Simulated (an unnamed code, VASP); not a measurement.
# Al20Au7 in two plane-wave programs, part 2 of 3

Wanted: the spread between two codes on one cell, functional and k mesh. Of the first pair: The structure shown is the start of the unnamed-code relaxation below; VASP solves that cell, so the two are compared at the walk's first step.

VASP 6.6.1 and the unnamed code.

So far: Set-up; the unnamed code: relaxation, PBEsol.

## Step 3: VASP: single point, PBEsol, start cell, pair 1

Level of this step: PBEsol; plane waves and PAW (Au, Al) (VASP).

The same cell, functional, mesh and smearing now go to VASP, with its own data sets.

Lines of VASP's logs that name or quote its potential files are left out.

Input file INCAR:

```
SYSTEM = Al20Au7
PREC = Accurate
ENCUT = 400
EDIFF = 1E-06
NELM = 120
ISMEAR = -1
SIGMA = 0.08
LREAL = .FALSE.
ALGO = Normal
GGA = PS
NBANDS = 88
LASPH = .TRUE.
LORBIT = 11
LWAVE = .FALSE.
LCHARG = .FALSE.
ISIF = 2
GGA_COMPAT = .FALSE.
KPAR = 4
```

Input file POSCAR:

```
Al20Au7
1.0
    0.0000000000      6.1060000000      6.1060000000
    6.1060000000      0.0000000000      6.1060000000
    6.1060000000      6.1060000000      0.0000000000
Au Al
7 20
Direct
    0.0000000000      0.0000000000      0.0000000000
    0.0000000000      0.6666667213      0.3333332787
    0.3333332787      0.0000000000      0.6666667213
    0.3333333606      0.3333333606      0.9999999181
    0.3333333606      0.3333333606      0.3333333606
    0.6666667213      0.0000000000      0.3333332787
    0.6666667213      0.3333332787      0.0000000000
    0.0000000000      0.0000000000      0.3333332787
    0.0000000000      0.0000000000      0.6666667213
    0.0000000000      0.3333332787      0.0000000000
    0.9999999181      0.3333333606      0.3333333606
    0.0000000000      0.3333332787      0.6666667213
    0.0000000000      0.6666667213      0.0000000000
    0.0000000819      0.6666666394      0.6666666394
    0.3333332787      0.0000000000      0.0000000000
    0.3333333606      0.9999999181      0.3333333606
    0.3333333606      0.3333333606      0.6666666394
    0.3333332787      0.6666667213      0.0000000000
    0.3333333606      0.6666666394      0.3333333606
    0.3333333606      0.6666666394      0.6666666394
    0.6666667213      0.0000000000      0.0000000000
    0.6666666394      0.0000000819      0.6666666394
    0.6666666394      0.3333333606      0.3333333606
    0.6666666394      0.3333333606      0.6666666394
    0.6666666394      0.6666666394      0.0000000819
    0.6666666394      0.6666666394      0.3333333606
    0.6666666394      0.6666666394      0.6666666394
```

Input file KPOINTS:

```
Automatic mesh
0
Gamma
4 4 4
0 0 0
```

The projector-augmented-wave data sets are Au and Al (PBE family, release 64).

The run is started by

```sh
> mpirun -np 4 vasp_std
```

Numbers of over 12 decimals in the logs are rounded to 6 here.

The log of the run:

```text
[banner, memory and clock lines left out]
running    4 mpi-ranks, on    1 nodes
 distrk:  each k-point on    1 cores,    4 groups
 distr:  one band on    1 cores,    1 groups

 POSCAR found type information on POSCAR AuAl
 POSCAR found :  2 types and      27 ions
|                                                                             |
|               ----> ADVICE to this user running VASP <----                  |
|                                                                             |
|     You have a (more or less) 'large supercell' and for larger cells it     |
|     might be more efficient to use real-space projection operators.         |
|     Therefore, try LREAL= Auto in the INCAR file.                           |
|     Mind: For very accurate calculation, you might also keep the            |
|     reciprocal projection scheme (i.e. LREAL=.FALSE.).                      |
|                                                                             |

|                                                                             |
|               ----> ADVICE to this user running VASP <----                  |
|                                                                             |
|     You enforced a specific xc type in the INCAR file but a different       |
|     [... a line on the potential file left out ...]
|     I HOPE YOU KNOW WHAT YOU ARE DOING!                                     |
|                                                                             |

 LDA part: xc-table for (Slater+PW92), standard interpolation
 POSCAR, INCAR and KPOINTS ok, starting setup
 FFT: planning ... GRIDC
 FFT: planning ... GRID_SOFT
 FFT: planning ... GRID
 WAVECAR not read
 entering main loop
       N       E                     dE             d eps       ncg     rms          rms(c)
DAV:   1     0.404592190881E+03    0.40459E+03   -0.48270E+04  6344   0.109E+03
DAV:   2    -0.952866246901E+02   -0.49988E+03   -0.46782E+03  7208   0.201E+02
DAV:   3    -0.124234266672E+03   -0.28948E+02   -0.27980E+02  7680   0.405E+01
DAV:   4    -0.124814005384E+03   -0.57974E+00   -0.57588E+00  7304   0.608E+00
DAV:   5    -0.124824322261E+03   -0.10317E-01   -0.10310E-01  7248   0.832E-01    0.248E+01
DAV:   6    -0.115161450467E+03    0.96629E+01   -0.10075E+02  6904   0.451E+01    0.274E+01
DAV:   7    -0.113187665574E+03    0.19738E+01   -0.11975E+01  6752   0.154E+01    0.114E+01
DAV:   8    -0.112916802249E+03    0.27086E+00   -0.28994E+00  7032   0.655E+00    0.258E+00
DAV:   9    -0.112814207724E+03    0.10259E+00   -0.40065E-01  7096   0.307E+00    0.747E-01
DAV:  10    -0.112813923191E+03    0.28453E-03   -0.27351E-02  7136   0.506E-01    0.315E-01
DAV:  11    -0.112813865917E+03    0.57273E-04   -0.43980E-04  7248   0.756E-02    0.150E-01
DAV:  12    -0.112813863281E+03    0.26364E-05   -0.88119E-05  7152   0.404E-02    0.372E-02
DAV:  13    -0.112813858563E+03    0.47177E-05   -0.98887E-06  7136   0.151E-02    0.147E-02
DAV:  14    -0.112813857589E+03    0.97378E-06   -0.27268E-06  4456   0.651E-03
   1 F= -.11281386E+03 E0= -.11269736E+03  d E =-.232998E+00
```

From OUTCAR (step 3):

```text
ion  position               nearest neighbor table
   1  0.000  0.000  0.000-   2 2.88   3 2.88   6 2.88   7 2.88   8 2.88   9 2.88  10 2.88  12 2.88
                            13 2.88  15 2.88  18 2.88  21 2.88
   2  0.000  0.667  0.333-   1 2.88   6 2.88   8 2.88  13 2.88  18 2.88  19 2.88  26 2.88   5 2.88
                            27 2.88  11 2.88  14 2.88  12 2.88
   3  0.333  0.000  0.667-   1 2.88   9 2.88  12 2.88  15 2.88  18 2.88  17 2.88  20 2.88   5 2.88
                            27 2.88  22 2.88  16 2.88   6 2.88
   4  0.333  0.333  1.000-  17 2.88  20 2.88  24 2.88  15 2.88  10 2.88  21 2.88  13 2.88  18 2.88
                             7 2.88  16 2.88   5 2.88  11 2.88
   5  0.333  0.333  0.333-  17 2.88  19 2.88  23 2.88   7 2.88  12 2.88   2 2.88  18 2.88   3 2.88
                             6 2.88   4 2.88  16 2.88  11 2.88
   6  0.667  0.000  0.333-   1 2.88   2 2.88   7 2.88   8 2.88  21 2.88  23 2.88  26 2.88   5 2.88
                            27 2.88  22 2.88  16 2.88   3 2.88
   7  0.667  0.333  0.000-   1 2.88   6 2.88  10 2.88  12 2.88  21 2.88  23 2.88  24 2.88   5 2.88
                            27 2.88  25 2.88   4 2.88  18 2.88
   8  0.000  0.000  0.333-   1 2.88   2 2.88   6 2.88  10 2.88  15 2.88  11 2.88  16 2.88  19 2.88
                            23 2.88  22 2.88  14 2.88   9 2.88
   9  0.000  0.000  0.667-   1 2.88   3 2.88  12 2.88  13 2.88  21 2.88  20 2.88  14 2.88  22 2.88
                            24 2.88  11 2.88  16 2.88   8 2.88
  10  0.000  0.333  0.000-   1 2.88   7 2.88   8 2.88  12 2.88  15 2.88   4 2.88  11 2.88  17 2.88
                            23 2.88  14 2.88  25 2.88  13 2.88
  11  1.000  0.333  0.333-  23 2.88  24 2.88  26 2.88  10 2.88   8 2.88  13 2.88   9 2.88   2 2.88
                            12 2.88   5 2.88   4 2.88  16 2.88
  12  0.000  0.333  0.667-   1 2.88   3 2.88   7 2.88   9 2.88  10 2.88  17 2.88  24 2.88   5 2.88
                            27 2.88  14 2.88  11 2.88   2 2.88
  13  0.000  0.667  0.000-   1 2.88   2 2.88   9 2.88  18 2.88  21 2.88  20 2.88  14 2.88  25 2.88
                            26 2.88   4 2.88  11 2.88  10 2.88
  14  0.000  0.667  0.667-  20 2.88  19 2.88  17 2.88  13 2.88   9 2.88   8 2.88  10 2.88   2 2.88
                            12 2.88  22 2.88  25 2.88  27 2.88
  15  0.333  0.000  0.000-   1 2.88   3 2.88   8 2.88  10 2.88  18 2.88  16 2.88  17 2.88   4 2.88
                            19 2.88  22 2.88  25 2.88  21 2.88
  16  0.333  1.000  0.333-  19 2.88  20 2.88  26 2.88  15 2.88   8 2.88  21 2.88   9 2.88   6 2.88
                             3 2.88  11 2.88   5 2.88   4 2.88
  17  0.333  0.333  0.667-   4 2.88  14 2.88  22 2.88  19 2.88  20 2.88   5 2.88  23 2.88  24 2.88
                            12 2.88   3 2.88  15 2.88  10 2.88
  18  0.333  0.667  0.000-   1 2.88   2 2.88   3 2.88  13 2.88  15 2.88  19 2.88  20 2.88   5 2.88
                            27 2.88  25 2.88   4 2.88   7 2.88
  19  0.333  0.667  0.333-  16 2.88  14 2.88  25 2.88  17 2.88  20 2.88  23 2.88   5 2.88  26 2.88
                            15 2.88   8 2.88   2 2.88  18 2.88
  20  0.333  0.667  0.667-  14 2.88   4 2.88  16 2.88  17 2.88  19 2.88  24 2.88  26 2.88  27 2.88
                             3 2.88   9 2.88  13 2.88  18 2.88
  21  0.667  0.000  0.000-   1 2.88   6 2.88   7 2.88   9 2.88  13 2.88  22 2.88  24 2.88  25 2.88
                            26 2.88   4 2.88  16 2.88  15 2.88
  22  0.667  0.000  0.667-  24 2.88  23 2.88  17 2.88   9 2.88  21 2.88   8 2.88  15 2.88   6 2.88
                             3 2.88  14 2.88  25 2.88  27 2.88
  23  0.667  0.333  0.333-  11 2.88  22 2.88  25 2.88  19 2.88   5 2.88  24 2.88  17 2.88  26 2.88
                            10 2.88   6 2.88   7 2.88   8 2.88
  24  0.667  0.333  0.667-  22 2.88  11 2.88   4 2.88  20 2.88  17 2.88  23 2.88  26 2.88  27 2.88
                            12 2.88   9 2.88   7 2.88  21 2.88
  25  0.667  0.667  0.000-  26 2.88  23 2.88  19 2.88  13 2.88  21 2.88  10 2.88  15 2.88   7 2.88
                            18 2.88  14 2.88  22 2.88  27 2.88
  26  0.667  0.667  0.333-  25 2.88  16 2.88  11 2.88  20 2.88  23 2.88  24 2.88  19 2.88  27 2.88
                             6 2.88   2 2.88  13 2.88  21 2.88
  27  0.667  0.667  0.667-  20 2.88  24 2.88  26 2.88   7 2.88  12 2.88  18 2.88   2 2.88   3 2.88
                             6 2.88  14 2.88  25 2.88  22 2.88

  LATTYP: Found a face centered cubic cell.
 ALAT       =    12.2120000000

 Subroutine GETGRP returns: Found  1 space group operations
 (whereof  1 operations were pure point group operations)

The static configuration has the point symmetry C_1 .

 Found     36 irreducible k-points:

   k-points           NKPTS =     36   k-points in BZ     NKDIM =     36   number of bands    NBANDS=     88

   dimension x,y,z NGX =    56 NGY =   56 NGZ =   56
   dimension x,y,z NGXF=   112 NGYF=  112 NGZF=  112

[...]
k-points in reciprocal lattice and weights: Automatic mesh
   0.00000000  0.00000000  0.00000000       0.016
   0.25000000  0.00000000  0.00000000       0.031
   0.00000000  0.25000000  0.00000000       0.031
   0.00000000  0.00000000  0.25000000       0.031
   0.25000000  0.25000000  0.25000000       0.031
   0.50000000  0.00000000  0.00000000       0.016
   0.00000000  0.50000000  0.00000000       0.016
   0.00000000  0.00000000  0.50000000       0.016
   0.50000000  0.50000000  0.50000000       0.016
[...]
0.25000000 -0.25000000  0.50000000       0.031
   0.50000000  0.25000000 -0.25000000       0.031

 average (electrostatic) potential at core
       1 -65.9041       2 -65.9525       3 -65.9854       4 -66.0147       5 -65.8238
       6 -65.7393       7 -65.9056       8 -72.0179       9 -72.0546      10 -72.0835
      11 -72.1155      12 -72.3226      13 -72.0178      14 -71.8852      15 -72.1086
      16 -72.1317      17 -72.0225      18 -72.3227      19 -72.0170      20 -71.9843
      21 -72.0911      22 -71.9631      23 -72.0305      24 -72.0353      25 -72.0130
      26 -72.0179      27 -72.2297

 E-fermi :   8.5045

 k-point     1 :       0.0000    0.0000    0.0000
  band No.  band energies     occupation
    ...
     64       7.9932      1.99665
     65       8.1317      1.98124
     66       8.2974      1.86023
     67       8.3449      1.76060
     68       8.5226      0.88733
     69       8.6348      0.32823
     70       8.6945      0.17017
     71       8.9285      0.00994
     72       9.1224      0.00088
     73       9.1940      0.00036
    ...

 k-point     2 :       0.2500    0.0000    0.0000
  band No.  band energies     occupation
    ...
     66       7.7619      1.99981
     67       8.0184      1.99542
     68       8.1599      1.97343
     69       8.2055      1.95347
     70       8.3696      1.68744
     71       8.6130      0.40978
     72       8.8079      0.04410
     73       9.1010      0.00116
     74       9.2679      0.00014
     75       9.4277      0.00002
    ...

 k-point     3 :       0.0000    0.2500    0.0000
  band No.  band energies     occupation
    ...
     67       7.9787      1.99721
     68       8.1842      1.96416
     69       8.2256      1.94058
     70       8.3686      1.69082
     71       8.5243      0.87707
     72       8.7324      0.10947
     73       9.0170      0.00330
     74       9.2799      0.00012
     75       9.3578      0.00005
     76       9.5215      0.00001
    ...

  Total      -11.4369501    -12.3913206    -12.6571115     -3.5774425     -2.5037616     -4.2309751
  in kB      -40.2457859    -43.6041457    -44.5394443    -12.5887569     -8.8105530    -14.8884900
  external PRESSURE =     -42.7964587 kB  Pullay stress =       0.0000000 kB

  energy-cutoff  :      400.00
  volume of cell :      455.30
      direct lattice vectors                 reciprocal lattice vectors
     0.000000000  6.106000000  6.106000000    -0.081886669  0.081886669  0.081886669
     6.106000000  0.000000000  6.106000000     0.081886669 -0.081886669  0.081886669
     6.106000000  6.106000000  0.000000000     0.081886669  0.081886669 -0.081886669

 POSITION                                       TOTAL-FORCE (eV/Angst)
 -----------------------------------------------------------------------------------
      0.00000      0.00000      0.00000        -0.376624      0.038939      0.404621
      6.10600      2.03533      4.07067        -0.059073      0.355305     -0.345230
      4.07067      6.10600      2.03533         0.090620      0.368649     -0.361173
      8.14133      8.14133      4.07067        -0.226755     -0.595842     -0.245641
      4.07067      4.07067      4.07067         0.662765     -0.030673     -0.056997
      2.03533      6.10600      4.07067         0.016825      0.285407     -0.321939
      2.03533      4.07067      6.10600        -0.045584     -0.352708      1.008085
      2.03533      2.03533      0.00000        -0.112358     -0.150030     -0.262525
      4.07067      4.07067      0.00000        -0.019579      0.137397     -0.026285
      2.03533      0.00000      2.03533        -0.015241     -0.046509     -0.059230
      4.07067      8.14133      8.14133        -0.046887      0.024471      0.143022
      6.10600      4.07067      2.03533        -0.091760      0.152632      0.052923
      4.07067      0.00000      4.07067         0.036621      0.014270      0.031252
      8.14133      4.07067      4.07067         0.017344     -0.025815      0.154933
      0.00000      2.03533      2.03533        -0.025175     -0.060812      0.013126
      8.14133      4.07067      8.14133         0.158278      0.099602      0.257675
      6.10600      6.10600      4.07067        -0.096038     -0.026561      0.031253
      4.07067      2.03533      6.10600        -0.001141      0.067976     -0.283171
      6.10600      4.07067      6.10600         0.026357      0.030058     -0.158261
      8.14133      6.10600      6.10600         0.016608     -0.099471     -0.119410
      0.00000      4.07067      4.07067         0.241449      0.101324      0.177420
      4.07067      8.14133      4.07067        -0.044930     -0.103144      0.026509
      4.07067      6.10600      6.10600        -0.134043     -0.130545     -0.204148
      6.10600      8.14133      6.10600         0.056675     -0.001120     -0.174740
      4.07067      4.07067      8.14133         0.003743      0.093171      0.041351
      6.10600      6.10600      8.14133        -0.029215     -0.049353      0.108043
      8.14133      8.14133      8.14133        -0.002882     -0.096619      0.168537
 -----------------------------------------------------------------------------------
    total drift:                                0.000043      0.000151      0.000117

  FREE ENERGIE OF THE ION-ELECTRON SYSTEM (eV)
  ---------------------------------------------------
  free  energy   TOTEN  =      -112.8138575893 eV

  energy  without entropy=     -112.5808591065  energy(sigma->0) =     -112.69735835

 total charge
# of ion       s       p       d       tot
------------------------------------------
    1        0.619   0.437   8.659   9.715
    2        0.632   0.441   8.649   9.721
    3        0.624   0.441   8.650   9.715
    4        0.649   0.450   8.629   9.728
    5        0.613   0.428   8.673   9.714
    6        0.618   0.422   8.683   9.723
    7        0.623   0.436   8.657   9.716
    8        0.416   0.329   0.000   0.745
    9        0.418   0.327   0.000   0.745
   10        0.419   0.325   0.000   0.744
   11        0.414   0.327   0.000   0.742
   12        0.409   0.317   0.000   0.725
   13        0.421   0.329   0.000   0.750
   14        0.424   0.335   0.000   0.759
   15        0.416   0.327   0.000   0.743
   16        0.412   0.325   0.000   0.737
   17        0.424   0.326   0.000   0.750
   18        0.408   0.315   0.000   0.723
   19        0.420   0.326   0.000   0.746
   20        0.422   0.331   0.000   0.753
   21        0.416   0.325   0.000   0.740
   22        0.420   0.332   0.000   0.752
   23        0.419   0.325   0.000   0.744
   24        0.419   0.329   0.000   0.749
   25        0.417   0.329   0.000   0.746
   26        0.417   0.330   0.000   0.747
   27        0.414   0.323   0.000   0.736
--------------------------------------------------
tot         12.724   9.587  60.600  82.911

[... 3 further parts left out ...]
```

This run has no spin polarisation. Its electron count is odd, so without a moment it is a metal by construction.

## Step 4: Side by side

Known differences besides the potentials themselves: the data sets hold 193 valence electrons in the unnamed code (on its default PAW (the set named soft_2) files) and 137 in VASP; the cutoff is 420 eV in the unnamed code and 400 eV in VASP; the unnamed code makes its cores anew for this functional, VASP keeps those of its PBE data sets. Total energies have different zeros and are not compared.

Forces on 10 of the 27 atoms, those with the largest forces and the largest differences (eV/Å; atoms numbered as in POSCAR):

```csv
atom,"unnamed code x, y, z","VASP x, y, z"
Au1,"-0.379, 0.040, 0.408","-0.377, 0.039, 0.405"
Au2,"-0.059, 0.357, -0.347","-0.059, 0.355, -0.345"
Au3,"0.092, 0.371, -0.364","0.091, 0.369, -0.361"
Au4,"-0.227, -0.598, -0.246","-0.227, -0.596, -0.246"
Au5,"0.665, -0.033, -0.058","0.663, -0.031, -0.057"
Au6,"0.017, 0.286, -0.323","0.017, 0.285, -0.322"
Au7,"-0.046, -0.355, 1.012","-0.046, -0.353, 1.008"
Al8,"-0.106, -0.143, -0.257","-0.112, -0.150, -0.263"
Al16,"0.152, 0.096, 0.248","0.158, 0.100, 0.258"
Al23,"-0.127, -0.124, -0.197","-0.134, -0.131, -0.204"
```

The forces differ by 4.2 meV/Å r.m.s., which is 1.9 % of the r.m.s. force of 0.217 eV/Å (both taken over all components).

## Step 5: unnamed code: relaxation, PBEsol

This run makes the geometry at which the two programs are then compared. The cell compared in this pair holds 443.37 Å³, against 455.30 Å³ for the pair before.

The structure compared here is the end of the unnamed-code relaxation.

This is the run of step 2 again, met here at its other cell.

[end of part 2 of 3]

[Lines on the potential files, build, host, timing and source positions are cut from VASP's logs without a mark.]

[Logs are printed without paths, hosts, clocks, repeated set-up lines and the standing remarks that a program may print on its own settings, such as how far it seeks lower states.]

[Hosts, paths, dates, database ids (printed as entryN), source tags and the programs' standing remarks are cut or masked in the printed files.]

[VASP runs that did not converge can be left out without a line of their own.]
